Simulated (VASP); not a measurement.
Output of a VASP run:

### OSZICAR
```
       N       E                     dE             d eps       ncg     rms          rms(c)
DAV:   1     0.402247951261E+03    0.40225E+03   -0.22084E+04  3200   0.714E+02
DAV:   2    -0.537564337734E+00   -0.40279E+03   -0.38940E+03  2992   0.247E+02
DAV:   3    -0.266738724872E+02   -0.26136E+02   -0.25770E+02  3024   0.644E+01
DAV:   4    -0.271659091214E+02   -0.49204E+00   -0.49027E+00  2960   0.827E+00
DAV:   5    -0.271766308770E+02   -0.10722E-01   -0.10716E-01  3016   0.100E+00    0.347E+01
DAV:   6    -0.247218021272E+02    0.24548E+01   -0.50493E+00  3272   0.133E+01    0.202E+01
DAV:   7    -0.245097503025E+02    0.21205E+00   -0.25818E+00  2872   0.899E+00    0.188E+00
DAV:   8    -0.244645515102E+02    0.45199E-01   -0.18064E-01  3040   0.226E+00    0.840E-01
DAV:   9    -0.244587266543E+02    0.58249E-02   -0.32014E-02  2936   0.866E-01    0.339E-01
DAV:  10    -0.244585923894E+02    0.13426E-03   -0.16015E-03  3024   0.178E-01    0.102E-01
DAV:  11    -0.244586165528E+02   -0.24163E-04   -0.22697E-04  2976   0.702E-02    0.108E-01
DAV:  12    -0.244585925550E+02    0.23998E-04   -0.77325E-05  3056   0.437E-02    0.199E-02
DAV:  13    -0.244585933467E+02   -0.79175E-06   -0.76303E-06  2440   0.792E-03
   1 F= -.24458593E+02 E0= -.24458593E+02  d E =-.248983E-06
```

**OUTCAR**
```
------------------------ aborting loop because EDIFF is reached ----------------------------------------
  FORCE on cell =-STRESS in cart. coord.  units (eV):
  Direction    XX          YY          ZZ          XY          YZ          ZX
  --------------------------------------------------------------------------------------
  Total     -184.3760231   -185.7664132   -184.5072440      0.0000000      0.0000000      0.0000000
  in kB    -1379.7477602  -1390.1525173  -1380.7297307      0.0000000      0.0000000      0.0000000
  external PRESSURE =   -1383.5433360 kB  Pullay stress =       0.0000000 kB
  volume of cell :      214.10
      direct lattice vectors                 reciprocal lattice vectors
    11.570875000  0.000000000  0.000000000     0.086423888  0.000000000  0.000000000
     0.000000000  4.018983000  0.000000000     0.000000000  0.248819166  0.000000000
     0.000000000  0.000000000  4.603975000     0.000000000  0.000000000  0.217203612
  FREE ENERGIE OF THE ION-ELECTRON SYSTEM (eV)
  ---------------------------------------------------
  free  energy   TOTEN  =       -24.4585933467 eV

  energy  without entropy=      -24.4585930977  energy(sigma->0) =      -24.45859322
```
(Selected blocks of OUTCAR.)

File POSCAR:
```
SnS
1
   11.5708750000     0.0000000000     0.0000000000
    0.0000000000     4.0189830000     0.0000000000
    0.0000000000     0.0000000000     4.6039750000
Sn S
4 4
Direct
  0.6216300000   0.2500000000   0.3695400000
  0.3783700000   0.7500000000   0.6304600000
  0.8783700000   0.7500000000   0.8695400000
  0.1216300000   0.2500000000   0.1304600000
  0.3475000000   0.2500000000   0.0106000000
  0.6525000000   0.7500000000   0.9894000000
  0.1525000000   0.7500000000   0.5106000000
  0.8475000000   0.2500000000   0.4894000000
```

Q: Write an INCAR and KPOINTS that could have produced this output.

A: This is not unique; one that fits is the input of the run itself, LDA (Ceperley-Alder, Perdew-Zunger), plane waves, VASP's LDA PAW potentials (set 64).

**INCAR**
```
ISMEAR  =  -1
ENCUT  =  150
LWAVE  =  .FALSE.
SIGMA  =  0.05   ! width (eV)
LREAL  =  .FALSE.   ! projection in real space or not
EDIFF  =  1E-6   ! SCF stop (eV)
LASPH  =  .TRUE.
NELM  =  100
ISIF  =  2   ! forces and stress, cell fixed
LMAXMIX  =  4
ALGO  =  Normal   ! blocked Davidson
SYSTEM  =  SnS
PREC  =  Accurate
LCHARG  =  .FALSE.
```

**KPOINTS**
```
Automatic mesh
0
Gamma
 4 4 4
0 0 0
```

POTCAR, in this order: Sn_d S (LDA.64 set). Program: vasp_std.

At this cut-off the stress carries a Pulay error, which pulls relaxed volumes low.

The structure comes from a computed database's SnS entry; how it stands against other phases isn't given here. The cell was not relaxed at this level. The run is one of a series of settings (ENCUT = 150, KPOINTS 4×4×4 Γ-centred mesh against the base run), some of them coarse on purpose.
